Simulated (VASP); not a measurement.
Computed with PBE GGA, VASP's PBE PAW potentials (set 64) (plane waves; VASP 6.6.1).

A VASP calculation is set up with these files.

INCAR:
```
LCHARG=.FALSE.
NELM=100   # most electronic steps
ISIF=2
LORBIT=11
LWAVE=.FALSE.
ISMEAR=-1   # Fermi-Dirac
GGA=PE
SIGMA=0.1   # width (eV)
LREAL=.FALSE.
ALGO=Normal
PREC=Accurate
ENCUT=400   # plane-wave cut-off (eV)
LASPH=.TRUE.   # aspherical one-centre terms
ISPIN=2
SYSTEM=FeO
EDIFF=1E-6   # SCF stop (eV)
LMAXMIX=4
```

POSCAR:
```
FeO
1
    0.0000000000     2.1312150000     2.1312150000
    2.1312150000     0.0000000000     2.1312150000
    2.1312150000     2.1312150000     0.0000000000
Fe O
1 1
Direct
  0.0000000000   0.0000000000   0.0000000000
  0.5000000000   0.5000000000   0.5000000000
```

KPOINTS:
```
Automatic mesh
0
gamma
18 18 18
```

POTCAR, in this order: Fe O (PBE.64 set). Program: vasp_std. The INCAR's line for the spin-polarised start is left out here.

Output

### OSZICAR
```
       N       E                     dE             d eps       ncg     rms          rms(c)
DAV:   1     0.626744017228E+02    0.62674E+02   -0.65363E+03 10854   0.108E+03
DAV:   2    -0.135115404372E+02   -0.76186E+02   -0.66251E+02 10726   0.230E+02
DAV:   3    -0.176096055393E+02   -0.40981E+01   -0.40078E+01 11730   0.613E+01
DAV:   4    -0.176460356598E+02   -0.36430E-01   -0.36417E-01 11075   0.578E+00
DAV:   5    -0.176463966949E+02   -0.36104E-03   -0.36103E-03 11523   0.601E-01    0.163E+01
DAV:   6    -0.155380723497E+02    0.21083E+01   -0.19931E+01 12589   0.746E+01    0.185E+01
DAV:   7    -0.149734699893E+02    0.56460E+00   -0.34568E+00 12734   0.441E+01    0.953E+00
DAV:   8    -0.149743536960E+02   -0.88371E-03   -0.18738E-01 11910   0.592E+00    0.559E+00
DAV:   9    -0.149517609049E+02    0.22593E-01   -0.91156E-02 16020   0.584E+00    0.137E+00
DAV:  10    -0.149543472200E+02   -0.25863E-02   -0.22075E-02 14392   0.354E+00    0.220E-01
DAV:  11    -0.149542630563E+02    0.84164E-04   -0.42802E-03 14990   0.934E-01    0.888E-02
DAV:  12    -0.149542874160E+02   -0.24360E-04   -0.14107E-04 11822   0.149E-01    0.480E-02
DAV:  13    -0.149543021960E+02   -0.14780E-04   -0.47255E-05 13161   0.923E-02    0.183E-02
DAV:  14    -0.149543033160E+02   -0.11200E-05   -0.66260E-06 12255   0.298E-02    0.860E-03
DAV:  15    -0.149543025986E+02    0.71738E-06   -0.33552E-07  5135   0.961E-03
   1 F= -.14954303E+02 E0= -.14931255E+02  d E =-.460955E-01  mag=     3.9900
```

File OUTCAR:
```
------------------------ aborting loop because EDIFF is reached ----------------------------------------
  FORCE on cell =-STRESS in cart. coord.  units (eV):
  Direction    XX          YY          ZZ          XY          YZ          ZX
  --------------------------------------------------------------------------------------
  Total        0.1382275      0.1382275      0.1382275     -0.0000000      0.0000000     -0.0000000
  in kB       11.4391332     11.4391332     11.4391332     -0.0000000      0.0000000     -0.0000000
  external PRESSURE =      11.4391332 kB  Pullay stress =       0.0000000 kB
  volume of cell :       19.36
      direct lattice vectors                 reciprocal lattice vectors
     0.000000000  2.131215000  2.131215000    -0.234607958  0.234607958  0.234607958
     2.131215000  0.000000000  2.131215000     0.234607958 -0.234607958  0.234607958
     2.131215000  2.131215000  0.000000000     0.234607958  0.234607958 -0.234607958
 POSITION                                       TOTAL-FORCE (eV/Angst)
 -----------------------------------------------------------------------------------
      0.00000      0.00000      0.00000         0.000000     -0.000000     -0.000000
      2.13122      2.13122      2.13122         0.000000      0.000000      0.000000
 -----------------------------------------------------------------------------------
    total drift:                                0.000000      0.000000      0.000000
  FREE ENERGIE OF THE ION-ELECTRON SYSTEM (eV)
  ---------------------------------------------------
  free  energy   TOTEN  =       -14.9543025986 eV

  energy  without entropy=      -14.9082070906  energy(sigma->0) =      -14.93125484

 total charge

# of ion       s       p       d       tot
------------------------------------------
    1        0.297   0.382   6.110   6.789
    2        1.582   3.469   0.000   5.051
--------------------------------------------------
tot          1.879   3.851   6.110  11.840

 magnetization (x)

# of ion       s       p       d       tot
------------------------------------------
    1        0.027   0.022   3.557   3.606
    2        0.032   0.275   0.000   0.307
--------------------------------------------------
tot          0.059   0.297   3.557   3.913
```
(Selected blocks of OUTCAR.)

At this cut-off the stress carries a Pulay error, which pulls relaxed volumes low. The run has a spin-polarised start. With one Fe per cell the order is ferromagnetic. Other spin orders were not tried in this run.

The structure comes from a computed database's FeO entry; how it stands against other phases isn't given here. The cell was not relaxed at this level.
